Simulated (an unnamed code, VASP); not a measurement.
# Cross-check of AsP between VASP and the unnamed code

Aim: how closely do two programs agree when they are given the same cell, functional and k mesh? Of the first pair: The structure shown is the start of the unnamed-code relaxation below; VASP solves that cell, so the two are compared at the walk's first step.

Program: the unnamed code. Level of theory: plane waves, with VASP 6.6.1 beside it; PBE with D3(BJ). Results are calculated unless marked as measured.

**1. The structure**

The cell holds 4 atoms: 2 P and 2 As. Its edges and angles: a = 3.440 Å, b = 3.440 Å, c = 39.100 Å, α = 90.0°, β = 90.0°, γ = 120.0°. Vacuum lies along c.

**2. The unnamed code: relaxation, PBE with D3(BJ)**

The unnamed code runs on its PAW soft_1 files.

The two programs are compared at the cell with which this relaxation starts, whose forces are those of its first step.

input.yaml reads:

```yaml
crystal:
  lattice:
    - [3.44, 0.0, 0.0]
    - [-1.72, 2.979127389, 0.0]
    - [0.0, 0.0, 39.1]
  atoms:
    - { symbol: P, position: [0.3333333333, 0.6666666667, 0.4578005116] }
    - { symbol: As, position: [0.6666666667, 0.3333333333, 0.4240409208] }
    - { symbol: P, position: [0.3333333333, 0.6666666667, 0.5759590792] }
    - { symbol: As, position: [0.6666666667, 0.3333333333, 0.5421994884] }
  periodic: [true, true, false]
kpoints:
  mp_grid: { grid: [9, 9, 1] }
hamiltonian:
  xc: pbe
  dispersion: d3bj
  pseudopotentials: { kind: paw, paw: { folder: soft_1 } }
scf:
  occupations: { method: fermi_dirac, width: 0.02 }
relax:
  f_tol: 0.01
  max_steps: 100
  cell: {}
output:
  write_density: true
  write_potential: true
  elf: true
  volumetric_format: npy
```

Started as:

```bash
dft run input.yaml --threads 4 --pin off --max-ram 17510MiB --backend cpu --events-out ev --progress --plain --runs-dir out
```

Numbers of over 12 decimals in the logs are rounded to 6 here.

What it wrote:

```text
Engine: dft, aarch64-unknown-linux-gnu
Pseudopotentials: kind: paw
Pseudopotential: P, paw, valence charge 5, recommended cutoff 420 eV (normal), soft_1/P.paw
Pseudopotential: As, paw, valence charge 15, recommended cutoff 420 eV (normal), soft_1/As.paw
Functional definition: PBE
  parameter kappa = 0.804
  parameter beta = 0.066725
  exchange = pbe_x(kappa = kappa, mu = beta*pi^2/3)
  correlation = pbe_c(beta = beta)
Crystal: 4 atoms, lattice volume = 400.705 Å³
Basis set: ecut = 420 eV, 7799 PW (Γ), exchange–correlation on 48×48×540 points (8 copies of the dense FFT grid, shifted against one another)
Bands: 24, of which v1, the nominal top of the filled ones, is band 20 counted from 1 (19 counted from 0)
Symmetry: 6 space group operations
Space group: P3m1 (ITA 156), of the structure as read, at distance tolerance 7.4e-5 Å
k-points: 12 of 81 (time reversal used)
Non-local potential: P, projectors of the file, l = 0: 2, l = 1: 2, l = 2: 1
Non-local potential: As, projectors of the file, l = 0: 2, l = 1: 2, l = 2: 3, l = 3: 1
PAW form: soft (Blöchl's): semilocal exchange-correlation on the pseudo side does not see the compensation charge
PAW one-centre angular grid: P, 110 points (default); XC on 64 Gauss nodes
PAW one-centre angular grid: As, 590 points (default); XC on 64 Gauss nodes
Initial density: superposition of atomic densities (neutral atoms: chi_scale 0, normalization atom)
Initial wavefunctions: pseudopotential atomic-orbital guess
Functional: x = pbe(κ = 0.804, μ = 0.219515), c = pbe(β = 0.066725)
SCF iter   1: F=—  HF=-11224.663270 eV  |F-HF|=—  |Δ(HF+E_count)|=         —  Δρ=1.56e-2  dr2=1.24e0  ethr=3.10e-3  ⟨swp⟩=13.8  Hψ=2076  notcnv=0
preconditioner: auto → Resta (q_TF=auto, 1.858 Å⁻¹)  ε∞=1.9  [insulator: Δε(μ)=1.151 eV  Ē_g=8.582 eV  σ=0.020 eV  W_gap=1.00  n_scr=22 (ndim 8)  ℏωp=8.3 eV  f_vac=0.738  D(μ)=0.00/eV (n_scr^D=0)  ε∞_Penn≈1.9  vacuum switching on, ρ_ref=5.3e-3 e/Å³]
SCF iter   2: F=—  HF=-11224.642872 eV  |F-HF|=—  |Δ(HF+E_count)|=   2.04e-2  Δρ=9.11e-3  dr2=1.65e0  ethr=3.10e-3  ⟨swp⟩=3.9  Hψ=554  notcnv=0
SCF iter   3: F=—  HF=-11224.533168 eV  |F-HF|=—  |Δ(HF+E_count)|=   1.10e-1  Δρ=6.49e-3  dr2=5.12e-1  ethr=3.10e-3  ⟨swp⟩=3.5  Hψ=543  notcnv=0
SCF iter   4: F=—  HF=-11224.482450 eV  |F-HF|=—  |Δ(HF+E_count)|=   5.07e-2  Δρ=3.07e-3  dr2=1.15e-1  ethr=1.28e-3  ⟨swp⟩=2.3  Hψ=517  notcnv=0
SCF iter   5: F=—  HF=-11224.470822 eV  |F-HF|=—  |Δ(HF+E_count)|=   1.16e-2  Δρ=8.70e-4  dr2=1.39e-2  ethr=2.87e-4  ⟨swp⟩=3.2  Hψ=490  notcnv=0
SCF iter   6: F=—  HF=-11224.469557 eV  |F-HF|=—  |Δ(HF+E_count)|=   1.27e-3  Δρ=2.35e-4  dr2=2.34e-4  ethr=3.49e-5  ⟨swp⟩=3.1  Hψ=436  notcnv=0
SCF iter   7: F=—  HF=-11224.469742 eV  |F-HF|=—  |Δ(HF+E_count)|=   1.86e-4  Δρ=9.72e-5  dr2=3.96e-5  ethr=5.84e-7  ⟨swp⟩=3.5  Hψ=689  notcnv=0
SCF iter   8: F=—  HF=-11224.469728 eV  |F-HF|=—  |Δ(HF+E_count)|=   1.45e-5  Δρ=1.73e-5  dr2=2.55e-6  ethr=9.89e-8  ⟨swp⟩=3.8  Hψ=592  notcnv=0
SCF iter   9: F=—  HF=-11224.469727 eV  |F-HF|=—  |Δ(HF+E_count)|=   8.43e-7  Δρ=6.32e-6  dr2=3.68e-7  ethr=6.38e-9  ⟨swp⟩=2.5  Hψ=569  notcnv=0
SCF iter  10: F=-11224.469727 eV  HF=-11224.469727 eV  |F-HF|=2.53e-8  |Δ(HF+E_count)|=   1.36e-8  Δρ=2.08e-6  dr2=2.07e-8  ethr=2.50e-10  ⟨swp⟩=14.4  Hψ=2627  notcnv=0
SCF 1 converged in 10 iterations: F = -11224.469727 eV  dr2 = 2.07e-8
  greatest PAW one-centre occupation: 0.999 electrons in one spin orbital (limit 2), on the As atom at site 3 (counted from 0), in its partial waves of l = 2
relax step   1: F+E_penalty+E_count = -11224.46972697 eV  Δ(F+E_penalty+E_count) = +0.000e0 eV  max|allowed force component| = 5.317e-2 eV/Å  Δτ_max = 0.0000 Å  P = -0.648 N/m  Ω = 400.705 Å³  fix = [c, alpha, beta]  reactions: c +0.000 N/m  (10 SCF iters, dr2 threshold 1.00e-7 eV, accepted)
[...]
relax step   4: F+E_penalty+E_count = -11224.48159882 eV  Δ(F+E_penalty+E_count) = -4.254e-4 eV  max|allowed force component| = 4.034e-3 eV/Å  Δτ_max = 0.0202 Å  P = -0.013 N/m  Ω = 398.186 Å³  energy of the carried Pulay correction = +5.689e-5 eV  fix = [c, alpha, beta]  reactions: c -0.000 N/m  (7 SCF iters, dr2 threshold 3.61e-8 eV, accepted)
[...]
relax step   5: F+E_penalty+E_count = -11224.48154336 eV  Δ(F+E_penalty+E_count) = +5.546e-5 eV  max|allowed force component| = 4.021e-3 eV/Å  Δτ_max = 0.0000 Å  P = -0.014 N/m  Ω = 398.186 Å³  fix = [c, alpha, beta]  reactions: c -0.000 N/m  stress off target by 1.42e-2 N/m on what of the cell is left free  SCF on the basis re-selected at this cell (its energy is not comparable with the rows above)  (8 SCF iters)
basis re-selected at this cell: Δ(F+E_penalty+E_count) = +5.546e-5 eV, ΔP = -0.001 N/m vs the last step (what re-selecting the basis moved, of the pressure what is left beyond the Pulay correction that the steps carried, after the strain that the cell walked since its last selection, with what the two solves' SCF thresholds leave and, on support functions, any second-order correction that the steps lacked; it is no m [...]
WARN: The output density's exchange-correlation potential varies sharply where the density is thin. Do not read a vacuum level from v_tot or v_xc, or from such a field of the output density. On a cell that repeats whose density bears no net charge and no dipole along the vacuum's axis use v_es (v_loc + v_h of the components); under efield.dipole_correction with no amplitude use v_es + v_field, which holds any externa [...]
SCF converged after 8 iterations
Free energy (F): -11224.481543 eV
Harris-Foulkes:  -11224.481543 eV  (|F-HF|=1.75e-10)
Internal energy: -11224.481543 eV  (E = F + TS)
E sigma→0 (E₀):  -11224.481543 eV
Fermi energy:    -4.719748 eV
--- Per-component energies (eV) ---
  E_band       = -1035.498138
  E_kinetic    = 327.583647
  E_local      = -105998.324046  (includes V_loc(G=0)·N_el)
  E_nonlocal   = -719.865174
  E_hartree    = 52930.993741
  E_xc         = -284.304218
  E_vxc        = -266.344275  (∫ρ·V_xc dr)
  E_paw        = -5143.480229  (= ΣΔE_a)
  E_vpaw       = -240.535915  (= ΣTr[D̂ρ^β])
  E_aug_tail   = -0.000011  (compensation charges beyond the density's cutoff)
  E_ewald      = 47664.021454
  E_disp       = -1.106708  (pairwise vdW)
  E_smearing   = -0.000000  (= −TS)
  E_closure    = -0.000000  (closes the sum)
  Σ components = -11224.481543   (vs F -11224.481543, Δ=0.00e0)
--- Forces (eV/Å), atoms counted from 1 ---
  atom   1  P      0.00000000    -0.00000000     0.00378654
  atom   2  As     0.00000000     0.00000000    -0.00105086
  atom   3  P      0.00000000    -0.00000000     0.00128542
  atom   4  As     0.00000000     0.00000000    -0.00402110
  max |Σ_I F_I| component: 5.51e-9 eV/Å
--- 2D stress c σ (N/m, compression-positive) ---
       -0.014193      -0.000000      -0.000000
       -0.000000      -0.014193      -0.000000
       -0.000000      -0.000000      -0.000000
  P = ½ c Tr σ = -0.0142 N/m
--- Band table (eV; the first three rows and the last of 12) ---
  k-point 0: bands = [... 16 lower, -5.9579, -5.5681, -5.5681, -5.2092, -3.0801, -2.4727, -2.1850, -2.1850]
  k-point 1: bands = [... 16 lower, -6.7359, -6.3387, -5.9472, -5.1114, -2.8960, -2.4415, -1.7778, -1.6651]
  k-point 2: bands = [... 16 lower, -7.0456, -6.6519, -6.5631, -5.3513, -3.7860, -3.1874, -1.2446, -1.1373]
  k-point 11: bands = [... 16 lower, -8.1760, -8.1538, -7.3177, -7.2234, -4.2961, -3.1791, -1.4782, -1.3191]
--- Relaxed structure (4 steps of the walk, 4 accepted, 1 SCFs on fresh bases) ---
  F+E_penalty+E_count = -11224.48154336 eV   max|allowed force component| = 4.021e-3 eV/Å   (the final SCF, on the basis selected at the relaxed cell)
  cell:  # Å, volume = 398.1862 Å³
    - [3.429173, 0, 0]
    - [-1.714587, 2.969751, 0]
    - [0, 0, 39.1]
  atoms:
    - { symbol: P, position: [0.333333, 0.666667, 0.461057] }
    - { symbol: As, position: [0.666667, 0.333333, 0.427232] }
    - { symbol: P, position: [0.333333, 0.666667, 0.572764] }
    - { symbol: As, position: [0.666667, 0.333333, 0.538947] }
```

It took 16 s on 4 threads of Arm Neoverse V1, shared host; peak memory 0.66 GiB.

**3. VASP: single point, PBE with D3(BJ), start cell, pair 1**

The same cell, functional, mesh and smearing now go to VASP, with its own data sets.

Lines of VASP's logs that name or quote its potential files are left out.

INCAR reads:

```
SYSTEM = AsP
PREC = Accurate
ENCUT = 400
EDIFF = 1E-06
NELM = 120
ISMEAR = -1
SIGMA = 0.02
LREAL = .FALSE.
ALGO = Normal
GGA = PE
IVDW = 12
NBANDS = 16
LORBIT = 11
LWAVE = .FALSE.
LCHARG = .FALSE.
ISIF = 2
LDIPOL = .TRUE.
IDIPOL = 3
DIPOL = 0.5 0.5 0.5
LVHAR = .TRUE.
LASPH = .TRUE.
GGA_COMPAT = .FALSE.
EFERMI = MIDGAP
NELMDL = -8
KPAR = 2
```

POSCAR reads:

```
AsP
1.0
    3.4400000000      0.0000000000      0.0000000000
   -1.7200000000      2.9791270000      0.0000000000
    0.0000000000      0.0000000000     39.1000000000
P As
2 2
Direct
    0.3333333893      0.6666667786      0.4578005115
    0.3333333893      0.6666667786      0.5759590793
    0.6666666107      0.3333332214      0.4240409207
    0.6666666107      0.3333332214      0.5421994885
```

KPOINTS reads:

```
Automatic mesh
0
Gamma
9 9 1
0 0 0
```

Potentials, in the order of the species: P and As (PBE family, release 64).

Started as:

```bash
mpirun -np 2 vasp_std
```

What it wrote:

```text
[banner, memory and clock lines left out]
running    2 mpi-ranks, on    1 nodes
 distrk:  each k-point on    1 cores,    2 groups
 distr:  one band on    1 cores,    1 groups

 POSCAR found type information on POSCAR P As
 POSCAR found :  2 types and       4 ions
 LDA part: xc-table for (Slater+PW92), standard interpolation
 POSCAR, INCAR and KPOINTS ok, starting setup
 FFT: planning ... GRIDC
 FFT: planning ... GRID_SOFT
 FFT: planning ... GRID
 WAVECAR not read
 entering main loop
       N       E                     dE             d eps       ncg     rms          rms(c)
DAV:   1     0.125496141297E+03    0.12550E+03   -0.51933E+03   384   0.687E+02
DAV:   2    -0.539148323494E+01   -0.13089E+03   -0.11991E+03   600   0.136E+02
DAV:   3    -0.197718605388E+02   -0.14380E+02   -0.14326E+02   560   0.568E+01
DAV:   4    -0.200479658769E+02   -0.27611E+00   -0.27535E+00   544   0.100E+01
DAV:   5    -0.200554203544E+02   -0.74545E-02   -0.74518E-02   544   0.158E+00
DAV:   6    -0.200556740072E+02   -0.25365E-03   -0.25365E-03   560   0.283E-01
DAV:   7    -0.200556821631E+02   -0.81559E-05   -0.81559E-05   584   0.458E-02
DAV:   8    -0.200556826250E+02   -0.46188E-06   -0.46178E-06   504   0.938E-03    0.692E+00
DAV:   9    -0.198960239085E+02    0.15966E+00   -0.33968E-01   472   0.405E+00    0.425E+00
DAV:  10    -0.198607980050E+02    0.35226E-01   -0.27737E-01   464   0.313E+00    0.635E-01
DAV:  11    -0.198539866004E+02    0.68114E-02   -0.57376E-02   480   0.159E+00    0.239E-01
DAV:  12    -0.198538907470E+02    0.95853E-04   -0.64194E-03   536   0.450E-01    0.154E-01
DAV:  13    -0.198539337794E+02   -0.43032E-04   -0.13551E-03   480   0.202E-01    0.491E-02
DAV:  14    -0.198539109433E+02    0.22836E-04   -0.21470E-04   520   0.945E-02    0.306E-02
[...]
DAV:  18    -0.198540072204E+02   -0.19398E-04   -0.14984E-06   432   0.505E-03    0.264E-03
DAV:  19    -0.198540340732E+02   -0.26853E-04   -0.30371E-06   400   0.524E-03    0.128E-03
DAV:  20    -0.198540486176E+02   -0.14544E-04   -0.17222E-06   424   0.349E-03    0.833E-04
DAV:  21    -0.198540582744E+02   -0.96568E-05   -0.24877E-07   376   0.167E-03    0.687E-04
DAV:  22    -0.198540622086E+02   -0.39342E-05   -0.35219E-08   344   0.701E-04    0.401E-04
DAV:  23    -0.198540677428E+02   -0.55342E-05   -0.12886E-07   376   0.851E-04    0.343E-04
DAV:  24    -0.198540687498E+02   -0.10070E-05   -0.19829E-08   328   0.408E-04    0.774E-05
DAV:  25    -0.198540693892E+02   -0.63945E-06   -0.67838E-09   280   0.240E-04
   1 F= -.20915027E+02 E0= -.20915027E+02  d E =-.231083E-11
```

Parts of OUTCAR (step 3):

```text
ion  position               nearest neighbor table
   1  0.333  0.667  0.458-   3 2.38   3 2.38   3 2.38
   2  0.333  0.667  0.576-   4 2.38   4 2.38   4 2.38
   3  0.667  0.333  0.424-   1 2.38   1 2.38   1 2.38
   4  0.667  0.333  0.542-   2 2.38   2 2.38   2 2.38

  LATTYP: Found a hexagonal cell.
 ALAT       =     3.4400000000
 C/A-ratio  =    11.3662790698

 Subroutine GETGRP returns: Found  6 space group operations
 (whereof  6 operations were pure point group operations)

The static configuration has the point symmetry C_3v.

 Found     12 irreducible k-points:

   k-points           NKPTS =     12   k-points in BZ     NKDIM =     12   number of bands    NBANDS=     16

   dimension x,y,z NGX =    24 NGY =   24 NGZ =  256
   dimension x,y,z NGXF=    48 NGYF=   48 NGZF=  512

   ENCUT  =  400.0 eV  29.40 Ry    5.42 a.u.   5.61  5.61 63.76*2*pi/ulx,y,z

   NELECT =      20.0000    total number of electrons

 k-points in reciprocal lattice and weights: Automatic mesh
   0.00000000  0.00000000  0.00000000       0.012
   0.11111111 -0.00000000  0.00000000       0.074
   0.22222222  0.00000000  0.00000000       0.074
   0.33333333  0.00000000  0.00000000       0.074
   0.44444444  0.00000000  0.00000000       0.074
   0.11111111  0.11111111  0.00000000       0.074
   0.22222222  0.11111111  0.00000000       0.148
   0.33333333  0.11111111  0.00000000       0.148
   0.44444444  0.11111111  0.00000000       0.074
   0.22222222  0.22222222  0.00000000       0.074
   0.33333333  0.22222222  0.00000000       0.148
   0.33333333  0.33333333  0.00000000       0.025

 dipolmoment           0.000000      0.000000      0.048216 electrons x Angstroem

 average (electrostatic) potential at core
       1 -91.9216       2 -91.5237       3 -57.9772       4 -57.6105

 E-fermi :  -2.6563

 k-point     1 :       0.0000    0.0000    0.0000
  band No.  band energies     occupation
    ...
      6      -3.8404      2.00000
      7      -3.8404      2.00000
      8      -3.4514      2.00000
      9      -3.4514      2.00000
     10      -3.2411      2.00000
     11      -1.0160      0.00000
     12      -0.4632      0.00000
     13      -0.0619      0.00000
     14      -0.0619      0.00000
     15       0.3224      0.00000
    ...

 k-point     2 :       0.1111   -0.0000    0.0000
  band No.  band energies     occupation
    ...
      6      -4.9092      2.00000
      7      -4.5545      2.00000
      8      -4.2157      2.00000
      9      -3.8260      2.00000
     10      -3.1589      2.00000
     11      -0.7809      0.00000
     12      -0.3428      0.00000
     13       0.3479      0.00000
     14       0.4259      0.00000
     15       0.7370      0.00000
    ...

 k-point     3 :       0.2222    0.0000    0.0000
  band No.  band energies     occupation
    ...
      6      -6.6135      2.00000
      7      -4.9142      2.00000
      8      -4.5238      2.00000
      9      -4.3487      2.00000
     10      -3.2957      2.00000
     11      -1.6516      0.00000
     12      -1.1213      0.00000
     13       0.9197      0.00000
     14       1.0301      0.00000
     15       1.3623      0.00000
    ...

 Edisp (eV)   -1.06096

  Total      -0.37341    -0.37341    -0.21905     0.00000     0.00000    -0.00000
  in kB      -1.49306    -1.49306    -0.87586     0.00000     0.00000    -0.00000
  external pressure =       -1.29 kB  Pullay stress =        0.00 kB

  energy-cutoff  :      400.00
  volume of cell :      400.70
      direct lattice vectors                 reciprocal lattice vectors
     3.440000000  0.000000000  0.000000000     0.290697674  0.167834402  0.000000000
    -1.720000000  2.979127000  0.000000000     0.000000000  0.335668805  0.000000000
     0.000000000  0.000000000 39.100000000     0.000000000  0.000000000  0.025575448

 POSITION                                       TOTAL-FORCE (eV/Angst)
 -----------------------------------------------------------------------------------
      0.00000      1.98609     17.90000         0.000000      0.000000      0.074204
      0.00000      1.98609     22.52000        -0.000000     -0.000000      0.009749
      1.72000      0.99304     16.58000         0.000000      0.000000     -0.004910
      1.72000      0.99304     21.20000        -0.000000     -0.000000     -0.079043
 -----------------------------------------------------------------------------------
    total drift:                               -0.000000     -0.000035     -0.000484

  FREE ENERGIE OF THE ION-ELECTRON SYSTEM (eV)
  ---------------------------------------------------
  free  energy   TOTEN  =       -20.9150274259 eV

  energy  without entropy=      -20.9150274259  energy(sigma->0) =      -20.91502743

 vacuum level on the upper side and lower side of the slab         2.567         1.716

 total charge
# of ion       s       p       d       tot
------------------------------------------
    1        1.110   1.329   0.000   2.438
    2        1.109   1.330   0.000   2.439
    3        1.286   1.396   0.056   2.738
    4        1.287   1.393   0.057   2.737
--------------------------------------------------
tot          4.791   5.448   0.113  10.352

[... 3 further parts left out ...]
```

**4. Comparison**

Known differences besides the potentials themselves: the unnamed code cuts the interaction across the vacuum, VASP repeats the sheet with a dipole correction (LDIPOL); the data sets hold 40 valence electrons in the unnamed code (on its PAW soft_1 files) and 20 in VASP; the cutoff is 420 eV in the unnamed code and 400 eV in VASP. Total energies have different zeros and are not compared.

Forces (eV/Å; atoms numbered as in POSCAR):

```csv
atom,"unnamed code x, y, z","VASP x, y, z"
P1,"0.000, 0.000, 0.048","0.000, 0.000, 0.074"
P2,"0.000, 0.000, -0.017","0.000, 0.000, 0.010"
As3,"0.000, 0.000, 0.022","0.000, 0.000, -0.005"
As4,"0.000, 0.000, -0.053","0.000, 0.000, -0.079"
```

The forces differ by 15 meV/Å r.m.s., which is 48.2 % of the r.m.s. force of 0.031 eV/Å (both taken over all components). Where the cell holds vacuum, a pressure given here is an average over it and none of the material.

**5. What the set-up changes**

Further runs change the set-up of one program: the unnamed code's method, potentials or start, or VASP's data sets, cutoff or form of LDA. The table gives that difference for each run.

```csv
run,r.m.s. force difference (meV/Å)
as above,15
VASP with the data sets P and As_d and a cutoff of 520 eV,17
```

**6. The unnamed code: relaxation, PBE with D3(BJ)**

This run makes the geometry at which the two programs are then compared.

The structure compared here is the end of the unnamed-code relaxation.

This is the run of step 2 again, met here at its other cell.

(Part 1 of 2 ends here.)

[Lines on the potential files, build, host, timing and source positions are cut from VASP's logs without a mark.]

[Logs are printed without paths, hosts, clocks, repeated set-up lines and the standing remarks that a program may print on its own settings, such as how far it seeks lower states.]

[Hosts, paths, dates, database ids (printed as entryN), source tags and the programs' standing remarks are cut or masked in the printed files.]

[VASP runs that did not converge can be left out without a line of their own.]
